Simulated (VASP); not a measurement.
Calculation: PBEsol GGA, VASP's PBE PAW potentials (set 64) (plane waves; VASP).

Input for VASP

**KPOINTS**
```
Automatic mesh
0
Gamma
10 10 10
0 0 0
```

### INCAR
```
# general
SYSTEM   =  InPd
PREC     =  Accurate
ENCUT    =  300
LREAL    =  .FALSE.
LASPH    =  .TRUE.

# electronic loop
EDIFF    =  1E-6
NELM     =  100
ALGO     =  Normal
LMAXMIX  =  4

# smearing
ISMEAR   =  0
SIGMA    =  0.272

# functional
GGA      =  PS

# ions
ISIF     =  2

# output
LWAVE    =  .FALSE.
LCHARG   =  .FALSE.
```

File POSCAR:
```
InPd
1
    3.3311010000     0.0000000000     0.0000000000
    0.0000000000     3.3311010000     0.0000000000
    0.0000000000     0.0000000000     3.3311010000
In Pd
1 1
Direct
  0.0000000000   0.0000000000   0.0000000000
  0.5000000000   0.5000000000   0.5000000000
```

POTCAR, in this order: In_d Pd (PBE.64 set). Program: vasp_std.

The resulting files:

### OSZICAR
```
       N       E                     dE             d eps       ncg     rms          rms(c)
DAV:   1     0.126215097156E+03    0.12622E+03   -0.82782E+03  1716   0.134E+03
DAV:   2    -0.446407200697E+01   -0.13068E+03   -0.12702E+03  1743   0.324E+02
DAV:   3    -0.101166775733E+02   -0.56526E+01   -0.55904E+01  2192   0.763E+01
DAV:   4    -0.102097923495E+02   -0.93115E-01   -0.93096E-01  2127   0.892E+00
DAV:   5    -0.102129732093E+02   -0.31809E-02   -0.31808E-02  2429   0.139E+00    0.588E+00
DAV:   6    -0.999979900524E+01    0.21317E+00   -0.75308E-01  1806   0.111E+01    0.261E+00
DAV:   7    -0.996108836066E+01    0.38711E-01   -0.10629E-01  2299   0.535E+00    0.149E+00
DAV:   8    -0.994956065980E+01    0.11528E-01   -0.31686E-02  1981   0.188E+00    0.374E-01
DAV:   9    -0.994848601047E+01    0.10746E-02   -0.20255E-03  2177   0.783E-01    0.605E-02
DAV:  10    -0.994847250132E+01    0.13509E-04   -0.43068E-05  2294   0.857E-02    0.194E-02
DAV:  11    -0.994847073896E+01    0.17624E-05   -0.42854E-06  1881   0.198E-02    0.299E-03
DAV:  12    -0.994847101425E+01   -0.27529E-06   -0.31771E-07  1043   0.674E-03
   1 F= -.99484710E+01 E0= -.99351286E+01  d E =-.266849E-01
```

OUTCAR:
```
------------------------ aborting loop because EDIFF is reached ----------------------------------------
  FORCE on cell =-STRESS in cart. coord.  units (eV):
  Direction    XX          YY          ZZ          XY          YZ          ZX
  --------------------------------------------------------------------------------------
  Total       -1.9872762     -1.9872762     -1.9872762      0.0000000     -0.0000000     -0.0000000
  in kB      -86.1401094    -86.1401094    -86.1401094      0.0000000     -0.0000000     -0.0000000
  external PRESSURE =     -86.1401094 kB  Pullay stress =       0.0000000 kB
  volume of cell :       36.96
      direct lattice vectors                 reciprocal lattice vectors
     3.331101000  0.000000000  0.000000000     0.300201045  0.000000000  0.000000000
     0.000000000  3.331101000  0.000000000     0.000000000  0.300201045  0.000000000
     0.000000000  0.000000000  3.331101000     0.000000000  0.000000000  0.300201045
 POSITION                                       TOTAL-FORCE (eV/Angst)
 -----------------------------------------------------------------------------------
      0.00000      0.00000      0.00000         0.000000      0.000000      0.000000
      1.66555      1.66555      1.66555         0.000000      0.000000      0.000000
 -----------------------------------------------------------------------------------
    total drift:                               -0.000000      0.000000      0.000000
  FREE ENERGIE OF THE ION-ELECTRON SYSTEM (eV)
  ---------------------------------------------------
  free  energy   TOTEN  =        -9.9484710143 eV

  energy  without entropy=       -9.9217860900  energy(sigma->0) =       -9.93512855
```
(Selected blocks of OUTCAR.)

At this cut-off the stress carries a Pulay error, which pulls relaxed volumes low.

The structure (CsCl type) comes from a computed database's InPd entry, with the cell scaled, so the stress isn't that of the entry's own cell; how it stands against other phases isn't given here. The cell was not relaxed at this level. The run is one of a series of settings (GGA = PS against the base run), some of them coarse on purpose. The electron count is odd and the run is not spin-polarised, which forces a metal.
